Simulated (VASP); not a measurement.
Method: r2SCAN+rVV10, VASP's PBE PAW potentials (set 64) (plane waves; VASP).

VASP ran on this input.

**KPOINTS**
```
Automatic mesh
0
Gamma
7 7 7
0 0 0
```

INCAR:
```
ALGO = Normal
BPARAM = 11.95
CPARAM = 0.0093
EDIFF = 1E-7
ENCUT = 520
ISIF = 2
ISMEAR = 0
LASPH = .TRUE.
LCHARG = .FALSE.
LMIXTAU = .TRUE.
LREAL = .FALSE.
LUSE_VDW = .TRUE.
LWAVE = .FALSE.
METAGGA = R2SCAN
NELM = 100
PREC = Accurate
SIGMA = 0.05
SYSTEM = Li2S
```

POSCAR:
```
Li2S
1
    0.0000000000     2.8311619580     2.8311619580
    2.8311619580     0.0000000000     2.8311619580
    2.8311619580     2.8311619580     0.0000000000
Li S
2 1
Direct
  0.2500000000   0.2500000000   0.2500000000
  0.7500000000   0.7500000000   0.7500000000
  0.0000000000   1.0000000000   0.0000000000
```

POTCAR, in this order: Li_sv S (PBE.64 set). Program: vasp_std.

The resulting files:

**OSZICAR**
```
       N       E                     dE             d eps       ncg     rms          rms(c)
DAV:   1     0.337902741642E+02    0.33790E+02   -0.60990E+03   400   0.123E+03
DAV:   2    -0.121643737849E+02   -0.45955E+02   -0.44155E+02   484   0.210E+02
DAV:   3    -0.189097417189E+02   -0.67454E+01   -0.67260E+01   744   0.599E+01
DAV:   4    -0.191015742745E+02   -0.19183E+00   -0.19163E+00   582   0.140E+01
DAV:   5    -0.191068506732E+02   -0.52764E-02   -0.52744E-02   642   0.171E+00    0.408E+00
DAV:   6    -0.169770157251E+02    0.21298E+01   -0.80346E-01   586   0.728E+00    0.422E+00
DAV:   7    -0.168488714796E+02    0.12814E+00   -0.28677E-01   430   0.597E+00    0.149E+00
DAV:   8    -0.178006688914E+02   -0.95180E+00   -0.44944E-01   440   0.557E+00    0.111E+00
DAV:   9    -0.170037444826E+02    0.79692E+00   -0.17596E-01   404   0.495E+00    0.674E-01
DAV:  10    -0.167630887500E+02    0.24066E+00   -0.13902E-01   476   0.497E+00    0.181E-01
DAV:  11    -0.167619712309E+02    0.11175E-02   -0.37084E-03   520   0.886E-01    0.189E-01
DAV:  12    -0.170469492849E+02   -0.28498E+00   -0.10447E-01   402   0.480E+00    0.319E-01
DAV:  13    -0.170436239312E+02    0.33254E-02   -0.13211E-02   406   0.169E+00    0.443E-01
DAV:  14    -0.170194164904E+02    0.24207E-01   -0.10355E-02   404   0.134E+00    0.790E-01
DAV:  15    -0.170523901002E+02   -0.32974E-01   -0.50826E-02   400   0.259E+00    0.488E-01
DAV:  16    -0.170616179160E+02   -0.92278E-02   -0.16313E-02   400   0.180E+00    0.653E-01
DAV:  17    -0.170613720723E+02    0.24584E-03   -0.15389E-03   446   0.474E-01    0.563E-01
DAV:  18    -0.170596050765E+02    0.17670E-02   -0.22092E-03   408   0.585E-01    0.321E-01
DAV:  19    -0.170596170528E+02   -0.11976E-04   -0.34311E-03   404   0.669E-01    0.327E-02
DAV:  20    -0.170597307660E+02   -0.11371E-03   -0.39870E-04   590   0.257E-01    0.164E-02
DAV:  21    -0.170597025386E+02    0.28227E-04   -0.28632E-05   438   0.795E-02    0.113E-02
DAV:  22    -0.170597566204E+02   -0.54082E-04   -0.33314E-05   412   0.750E-02    0.126E-02
DAV:  23    -0.170597553217E+02    0.12988E-05   -0.53254E-06   478   0.310E-02    0.867E-03
DAV:  24    -0.170597569163E+02   -0.15946E-05   -0.29232E-07   548   0.742E-03    0.760E-03
DAV:  25    -0.170597548259E+02    0.20903E-05   -0.89564E-07   410   0.135E-02    0.417E-03
DAV:  26    -0.170597555201E+02   -0.69413E-06   -0.82400E-07   412   0.120E-02    0.775E-04
DAV:  27    -0.170597547568E+02    0.76325E-06   -0.98213E-08   266   0.426E-03    0.149E-03
DAV:  28    -0.170597551094E+02   -0.35256E-06   -0.36051E-08   212   0.269E-03    0.135E-03
DAV:  29    -0.170597553748E+02   -0.26543E-06   -0.34583E-08   210   0.273E-03    0.310E-04
DAV:  30    -0.170597555767E+02   -0.20186E-06   -0.10342E-08   212   0.116E-03    0.109E-04
DAV:  31    -0.170597555428E+02    0.33899E-07   -0.10283E-09   210   0.447E-04
   1 F= -.17059756E+02 E0= -.17059756E+02  d E =-.173043E-16
```

File OUTCAR:
```
------------------------ aborting loop because EDIFF is reached ----------------------------------------
  FORCE on cell =-STRESS in cart. coord.  units (eV):
  Direction    XX          YY          ZZ          XY          YZ          ZX
  --------------------------------------------------------------------------------------
  Total        0.0404855      0.0404855      0.0404855      0.0000000      0.0000000      0.0000000
  in kB        1.4291782      1.4291782      1.4291782      0.0000000      0.0000000      0.0000000
  external PRESSURE =       1.4291782 kB  Pullay stress =       0.0000000 kB
  volume of cell :       45.39
      direct lattice vectors                 reciprocal lattice vectors
     0.000000000  2.831161958  2.831161958    -0.176605933  0.176605933  0.176605933
     2.831161958  0.000000000  2.831161958     0.176605933 -0.176605933  0.176605933
     2.831161958  2.831161958  0.000000000     0.176605933  0.176605933 -0.176605933
 POSITION                                       TOTAL-FORCE (eV/Angst)
 -----------------------------------------------------------------------------------
      1.41558      1.41558      1.41558         0.000000      0.000000     -0.000000
      4.24674      4.24674      4.24674        -0.000000     -0.000000      0.000000
      0.00000      0.00000      0.00000         0.000000      0.000000     -0.000000
 -----------------------------------------------------------------------------------
    total drift:                                0.000000     -0.000000      0.000000
  FREE ENERGIE OF THE ION-ELECTRON SYSTEM (eV)
  ---------------------------------------------------
  free  energy   TOTEN  =       -17.0597555428 eV

  energy  without entropy=      -17.0597555428  energy(sigma->0) =      -17.05975554
```
(Selected blocks of OUTCAR.)

OUTCAR:
```
 val. band max:        1.2995587929   @ k =   0.0000   0.0000   0.0000

 cond. band min:       5.2400111646   @ k =   0.4286   0.4286   0.0000


 Fermi energy:         1.5746897696

 k-point     1 :       0.0000    0.0000    0.0000
  band No.  band energies     occupation
      1     -44.2267      2.00000
      2     -44.1821      2.00000
      3     -10.2323      2.00000
      4       1.2995      2.00000
      5       1.2995      2.00000
      6       1.2996      2.00000
      7       6.3625      0.00000
      8       8.1891      0.00000
      9       8.1891      0.00000
     10       8.1896      0.00000

 k-point     2 :       0.1429    0.0000    0.0000
  band No.  band energies     occupation
      1     -44.2242      2.00000
      2     -44.1841      2.00000
      3     -10.1553      2.00000
      4       0.5522      2.00000
      5       1.1849      2.00000
      6       1.1850      2.00000
      7       6.8839      0.00000
      8       8.4988      0.00000
      9       8.4993      0.00000
     10       8.6873      0.00000

 k-point     3 :       0.2857    0.0000    0.0000
  band No.  band energies     occupation
      1     -44.2176      2.00000
      2     -44.1899      2.00000
      3      -9.9685      2.00000
      4      -0.7173      2.00000
      5       0.9571      2.00000
      6       0.9572      2.00000
      7       7.6565      0.00000
      8       8.7479      0.00000
      9       8.7484      0.00000
     10       9.7345      0.00000

 k-point     4 :       0.4286    0.0000    0.0000
  band No.  band energies     occupation
      1     -44.2083      2.00000
      2     -44.1984      2.00000
      3      -9.8021      2.00000
      4      -1.5457      2.00000
      5       0.7976      2.00000
      6       0.7977      2.00000
      7       8.2209      0.00000
      8       8.5153      0.00000
      9       8.5156      0.00000
     10      10.3623      0.00000

 k-point     5 :       0.1429    0.1429    0.0000
...
```

The compound is Li2S in the antifluorite structure. It was relaxed first.
